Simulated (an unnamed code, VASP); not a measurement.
# SrMoO3 (perovskite prototype): VASP beside the unnamed code, part 2 of 2

Aim: how closely do two programs agree when they are given the same cell, functional and k mesh? The start cell is built, not measured: As first built, before any earlier steps moved the atoms or strained the cell (in the runner's words): perovskite prototype, lattice typed by the model. The cell is taken from a series of runs on this material, whose earlier steps may have relaxed, scaled, displaced or heated it; both programs get it as it stands.

VASP 6.6.1 and the unnamed code.

So far: The starting structure; the unnamed code: relaxation of cell and atoms, PBEsol.

**3. VASP: relaxation of cell and atoms, PBEsol**

Level of this step: VASP Kohn-Sham DFT of a periodic cell, PBEsol, VASP PAW PBE potentials, recommended, spin-polarised from a ferromagnetic start (one magnetic atom a cell); plane waves and PAW (Sr_sv, Mo_sv, O) (VASP).

The same cell, functional, mesh and smearing now go to VASP, with its own data sets.

Lines of VASP's logs that name or quote its potential files are left out.

File INCAR:

```
ALGO = Normal
EDIFF = 1E-7
EDIFFG = -0.01
ENCUT = 600
GGA = PS
IBRION = 2
ISIF = 3
ISMEAR = -1
ISPIN = 2
LASPH = True
LCHARG = False
LMAXMIX = 4
LORBIT = 11
LREAL = False
LWAVE = False
MAGMOM = 0 2 0 0 0
NELM = 150
NSW = 60
PREC = Accurate
SIGMA = 0.05
```

File POSCAR:

```
SrMoO3
1.0
    3.9800000000      0.0000000000      0.0000000000
    0.0000000000      3.9800000000      0.0000000000
    0.0000000000      0.0000000000      3.9800000000
Sr Mo O
1 1 3
Direct
    0.5000000000      0.5000000000      0.5000000000
    0.0000000000      0.0000000000      0.0000000000
    0.5000000000      0.0000000000      0.0000000000
    0.0000000000      0.5000000000      0.0000000000
    0.0000000000      0.0000000000      0.5000000000
```

File KPOINTS:

```
k-points
0
Gamma
  6 6 6
```

Potentials, in the order of the species: Sr_sv, Mo_sv and O (PBE family, release 64).

Run with:

```console
$ mpirun -np 1 vasp_std > vasp.out
```

Numbers of over 12 decimals in the logs are rounded to 6 here.

The log of the run:

```text
[banner, memory and clock lines left out]
POSCAR found type information on POSCAR SrMoO
 POSCAR found :  3 types and       5 ions
|                                                                             |
|                                                                             |
|     You enforced a specific xc type in the INCAR file but a different       |
|     [... a line on the potential file left out ...]
|     I HOPE YOU KNOW WHAT YOU ARE DOING!                                     |
|                                                                             |

 LDA part: xc-table for (Slater+PW92), standard interpolation
 POSCAR, INCAR and KPOINTS ok, starting setup
 FFT: planning ... GRIDC
 FFT: planning ... GRID_SOFT
 FFT: planning ... GRID
 WAVECAR not read
 entering main loop
N       E                     dE             d eps       ncg     rms          rms(c)
DAV:   1     0.352196866956E+03    0.35220E+03   -0.25782E+04  2080   0.180E+03
DAV:   2    -0.297172287159E+02   -0.38191E+03   -0.37681E+03  2524   0.426E+02
DAV:   3    -0.471059533812E+02   -0.17389E+02   -0.17274E+02  3014   0.910E+01
DAV:   4    -0.475253198148E+02   -0.41937E+00   -0.41804E+00  3034   0.107E+01
DAV:   5    -0.475366491749E+02   -0.11329E-01   -0.11317E-01  2938   0.107E+00    0.465E+01
DAV:   6    -0.419051943224E+02    0.56315E+01   -0.41632E+01  2404   0.395E+01    0.174E+01
DAV:   7    -0.417360867076E+02    0.16911E+00   -0.39252E+00  2468   0.129E+01    0.134E+01
DAV:   8    -0.416839429661E+02    0.52144E-01   -0.28308E-01  2690   0.385E+00    0.491E+00
DAV:   9    -0.416843484841E+02   -0.40552E-03   -0.35468E-02  3184   0.110E+00    0.779E-01
DAV:  10    -0.416832259976E+02    0.11225E-02   -0.82599E-03  2422   0.663E-01    0.279E-01
DAV:  11    -0.416837160176E+02   -0.49002E-03   -0.16877E-03  2842   0.258E-01    0.104E-01
DAV:  12    -0.416837268644E+02   -0.10847E-04   -0.10106E-04  2858   0.763E-02    0.516E-02
DAV:  13    -0.416837292412E+02   -0.23768E-05   -0.40440E-05  2712   0.480E-02    0.152E-02
DAV:  14    -0.416837314827E+02   -0.22416E-05   -0.66189E-06  3218   0.157E-02    0.981E-03
DAV:  15    -0.416837318097E+02   -0.32698E-06   -0.10723E-06  2582   0.731E-03    0.332E-03
DAV:  16    -0.416837318843E+02   -0.74569E-07   -0.20167E-07  1954   0.310E-03
   1 F= -.41683732E+02 E0= -.41670732E+02  d E =-.416837E+02  mag=     0.4476
       N       E                     dE             d eps       ncg     rms          rms(c)
DAV:   1    -0.422151691502E+02   -0.53144E+00   -0.14960E+01  2128   0.332E+01    0.987E+00
DAV:   2    -0.417376478171E+02    0.47752E+00   -0.12759E+00  2146   0.871E+00    0.265E+00
DAV:   3    -0.416768063294E+02    0.60841E-01   -0.23729E-01  2498   0.352E+00    0.946E-01
DAV:   4    -0.416759231449E+02    0.88318E-03   -0.79881E-03  3018   0.596E-01    0.564E-01
DAV:   5    -0.416763374896E+02   -0.41434E-03   -0.50339E-03  3146   0.346E-01    0.431E-01
DAV:   6    -0.416770715648E+02   -0.73408E-03   -0.11073E-03  3512   0.182E-01    0.216E-01
DAV:   7    -0.416773330950E+02   -0.26153E-03   -0.31398E-04  3464   0.883E-02    0.204E-02
DAV:   8    -0.416773368389E+02   -0.37440E-05   -0.98377E-06  2528   0.234E-02    0.112E-02
DAV:   9    -0.416773390995E+02   -0.22606E-05   -0.28472E-06  3192   0.965E-03    0.424E-03
DAV:  10    -0.416773393670E+02   -0.26749E-06   -0.10391E-07  1406   0.250E-03    0.932E-04
DAV:  11    -0.416773393095E+02    0.57561E-07   -0.64357E-08  1574   0.117E-03
   2 F= -.41677339E+02 E0= -.41664352E+02  d E =0.639257E-02  mag=     0.4331
       N       E                     dE             d eps       ncg     rms          rms(c)
DAV:   1    -0.418556328371E+02   -0.17829E+00   -0.44650E+00  2104   0.183E+01    0.507E+00
DAV:   2    -0.417150622148E+02    0.14057E+00   -0.37461E-01  2166   0.471E+00    0.155E+00
DAV:   3    -0.416969054536E+02    0.18157E-01   -0.73164E-02  2474   0.192E+00    0.644E-01
DAV:   4    -0.416965908780E+02    0.31458E-03   -0.22131E-03  2874   0.327E-01    0.410E-01
DAV:   5    -0.416966799704E+02   -0.89092E-04   -0.23720E-03  3252   0.234E-01    0.298E-01
DAV:   6    -0.416968498839E+02   -0.16991E-03   -0.39786E-04  2894   0.124E-01    0.974E-02
DAV:   7    -0.416968730223E+02   -0.23138E-04   -0.85830E-05  3214   0.487E-02    0.259E-02
DAV:   8    -0.416968739160E+02   -0.89367E-06   -0.69255E-06  2926   0.162E-02    0.730E-03
DAV:   9    -0.416968730127E+02    0.90324E-06   -0.18391E-06  3428   0.861E-03    0.280E-03
DAV:  10    -0.416968729266E+02    0.86100E-07   -0.56611E-08  1392   0.191E-03
   3 F= -.41696873E+02 E0= -.41683888E+02  d E =-.131410E-01  mag=     0.4416
[... lines that VASP prints between these steps are left out, but for these:]
 reached required accuracy - stopping structural energy minimisation
```

Parts of OUTCAR (step 3):

```text
 ion  position               nearest neighbor table
   1  0.500  0.500  0.500-   3 2.81   4 2.81   5 2.81   3 2.81   4 2.81   3 2.81   5 2.81   3 2.81
                             4 2.81   5 2.81   4 2.81   5 2.81   2 3.45   2 3.45   2 3.45   2 3.45
   2  0.000  0.000  0.000-   3 1.99   4 1.99   5 1.99   5 1.99   4 1.99   3 1.99   1 3.45   1 3.45
                             1 3.45   1 3.45   1 3.45   1 3.45   1 3.45   1 3.45
   3  0.500  0.000  0.000-   2 1.99   2 1.99   1 2.81   1 2.81   1 2.81   1 2.81
   4  0.000  0.500  0.000-   2 1.99   2 1.99   1 2.81   1 2.81   1 2.81   1 2.81
   5  0.000  0.000  0.500-   2 1.99   2 1.99   1 2.81   1 2.81   1 2.81   1 2.81

The overall configuration has the point symmetry O_h .

----------------------------------------------------------------------------------------

  volume of cell :      63.0448

  direct lattice vectors                    reciprocal lattice vectors
     3.980000000  0.000000000  0.000000000     0.251256281  0.000000000  0.000000000
     0.000000000  3.980000000  0.000000000     0.000000000  0.251256281  0.000000000
     0.000000000  0.000000000  3.980000000     0.000000000  0.000000000  0.251256281

 Following reciprocal coordinates:
            Coordinates               Weight
  0.000000  0.000000  0.000000      1.000000
  0.166667  0.000000  0.000000      6.000000
[...]
k-point    14 :       0.3333    0.3333    0.1667
  band No.  band energies     occupation
      1     -54.8799      1.00000
      2     -29.1665      1.00000
      3     -29.1618      1.00000
      4     -29.1150      1.00000
      5     -28.2673      1.00000
      6     -12.6174      1.00000
      7     -12.0116      1.00000
      8     -11.9566      1.00000
      9     -10.3373      1.00000
     10     -10.1643      1.00000
     11      -9.9767      1.00000
     12      -0.2153      1.00000
     13      -0.1424      1.00000
     14       0.1827      1.00000
     15       0.8445      1.00000
     16       1.0074      1.00000
     17       1.7631      1.00000
     18       3.0454      1.00000
     19       3.1918      1.00000
     20       3.7946      1.00000
     21       8.0826      0.00144
     22       8.1748      0.00023
     23       8.5961      0.00000
     24      11.6160      0.00000
     25      12.0703      0.00000
     26      12.2429      0.00000

 k-point    15 :       0.5000    0.3333    0.1667
  band No.  band energies     occupation
      1     -54.8795      1.00000
      2     -29.1872      1.00000
      3     -29.1610      1.00000
      4     -29.1138      1.00000
      5     -28.2651      1.00000
      6     -12.5464      1.00000
      7     -11.9668      1.00000
      8     -11.8590      1.00000
      9     -10.3569      1.00000
     10     -10.0573      1.00000
     11     -10.0530      1.00000
     12      -0.8248      1.00000
     13      -0.2151      1.00000
     14      -0.0810      1.00000
     15       0.7596      1.00000
     16       0.9003      1.00000
     17       1.7563      1.00000
     18       3.1114      1.00000
     19       3.1249      1.00000
     20       3.9299      1.00000
     21       8.1772      0.00022
     22       8.6834      0.00000
     23       9.0296      0.00000
     24      11.6026      0.00000
     25      12.3845      0.00000
     26      12.4341      0.00000

 k-point    16 :       0.5000    0.5000    0.1667
  band No.  band energies     occupation
      1     -54.8792      1.00000
      2     -29.1833      1.00000
      3     -29.1833      1.00000
      4     -29.1128      1.00000
      5     -28.2642      1.00000
      6     -12.3334      1.00000
      7     -11.9155      1.00000
      8     -11.9155      1.00000
      9     -10.3149      1.00000
     10     -10.0778      1.00000
     11     -10.0778      1.00000
     12      -0.9196      1.00000
     13      -0.6894      1.00000
     14      -0.4578      1.00000
     15       0.7607      1.00000
     16       0.7607      1.00000
     17       1.7007      1.00000
     18       3.1745      1.00000
     19       3.1745      1.00000
     20       4.1752      1.00000
     21       8.7205      0.00000
     22       8.7205      0.00000
     23       9.3807      0.00000
     24      11.3759      0.00000
     25      12.4659      0.00000
     26      12.7539      0.00000

------------------------ aborting loop because EDIFF is reached ----------------------------------------

  FORCE on cell =-STRESS in cart. coord.  units (eV):
  Direction    XX          YY          ZZ          XY          YZ          ZX
  --------------------------------------------------------------------------------------
  augment    57.85753    57.85753    57.85753     0.00000    -0.00000     0.00000
  -------------------------------------------------------------------------------------
  Total       -0.0082026     -0.0082026     -0.0082026      0.0000000      0.0000000     -0.0000000
  in kB       -0.2123494     -0.2123494     -0.2123494      0.0000000      0.0000000     -0.0000000
  external PRESSURE =      -0.2123494 kB  Pullay stress =       0.0000000 kB

 VOLUME and BASIS-vectors are now :
 -----------------------------------------------------------------------------
  energy-cutoff  :      600.00
  volume of cell :       61.89
      direct lattice vectors                 reciprocal lattice vectors
     3.955517638 -0.000000000  0.000000000     0.252811412 -0.000000000  0.000000000
     0.000000000  3.955517638  0.000000000     0.000000000  0.252811412  0.000000000
    -0.000000000  0.000000000  3.955517638    -0.000000000 -0.000000000  0.252811412

 POSITION                                       TOTAL-FORCE (eV/Angst)
 -----------------------------------------------------------------------------------
      1.97776      1.97776      1.97776         0.000000      0.000000      0.000000
      0.00000      0.00000      0.00000        -0.000000      0.000000      0.000000
      1.97776     -0.00000      0.00000        -0.000000      0.000000      0.000000
      0.00000      1.97776      0.00000        -0.000000      0.000000      0.000000
     -0.00000      0.00000      1.97776        -0.000000      0.000000      0.000000
 -----------------------------------------------------------------------------------
    total drift:                                0.000000      0.000000     -0.000000

  FREE ENERGIE OF THE ION-ELECTRON SYSTEM (eV)
  ---------------------------------------------------
  free  energy   TOTEN  =       -41.6968729266 eV

  energy  without entropy=      -41.6709039424  energy(sigma->0) =      -41.68388843

 reached required accuracy - stopping structural energy minimisation

 total charge
# of ion       s       p       d       tot
------------------------------------------
    1        1.994   5.751   0.201   7.945
    2        2.323   6.298   3.856  12.477
    3        1.551   3.478   0.000   5.029
    4        1.551   3.478   0.000   5.029
    5        1.551   3.478   0.000   5.029
--------------------------------------------------
tot          8.971  22.482   4.057  35.509

 magnetization (x)
# of ion       s       p       d       tot
------------------------------------------
    1       -0.000  -0.000   0.002   0.002
    2        0.002   0.002   0.322   0.327
    3        0.000   0.023   0.000   0.023
    4        0.000   0.023   0.000   0.023
    5        0.000   0.023   0.000   0.023
--------------------------------------------------
tot          0.002   0.070   0.325   0.397

[... 4 further parts left out ...]
```

CONTCAR:

```
SrMoO3
   1.00000000000000
     3.9555176381161612   -0.0000000000000000    0.0000000000000000
     0.0000000000000000    3.9555176381161612    0.0000000000000000
    -0.0000000000000000    0.0000000000000000    3.9555176381161612
  Sr              Mo              O
     1     1     3
Direct
     0.5000000000000000    0.5000000000000000    0.5000000000000000
     0.0000000000000000    0.0000000000000000    0.0000000000000000
     0.5000000000000000    0.0000000000000000    0.0000000000000000
     0.0000000000000000    0.5000000000000000    0.0000000000000000
     0.0000000000000000    0.0000000000000000    0.5000000000000000
```

**4. Differences**

Known differences besides the potentials themselves: the cutoff is 420 eV in the unnamed code and 600 eV in VASP; the unnamed code makes its cores anew for this functional, VASP keeps those of its PBE data sets; the unnamed code adds a Pulay correction to the stress that steers its cell, VASP none; site moments are counted in spheres of each program's own size. Total energies have different zeros and are not compared.

The two programs side by side:

| quantity | unnamed code | VASP | difference |
| --- | --- | --- | --- |
| volume (Å³) | 61.76 | 61.89 | -0.21 % |
| edge a after relaxation, in the typed setting (Å) | 3.953 | 3.955 | -0.07 % |
| total moment (μB) | 0.44 | 0.44 | 0.00 |
| moment on Mo2 (μB) | 0.21 | 0.33 | -0.12 |

**5. What came out**

| Item | Value |
| --- | --- |
| difference in volume (relaxation of cell and atoms, PBEsol) | -0.21 % |

**Reading.** The difference in volume is -0.21 % (relaxation of cell and atoms, PBEsol), within the 1.2 % picked in this series as the mark of a large difference, as far as the stopping tolerances let one tell. How closely two codes agree says nothing of how well the functional describes the real material.

[Lines on the potential files, build, host, timing and source positions are cut from VASP's logs without a mark.]

[Logs are printed without paths, hosts, clocks, repeated set-up lines and the standing remarks that a program may print on its own settings, such as how far it seeks lower states.]

[Hosts, paths, dates, database ids (printed as entryN), source tags and the programs' standing remarks are cut or masked in the printed files.]

[VASP runs that did not converge can be left out without a line of their own.]
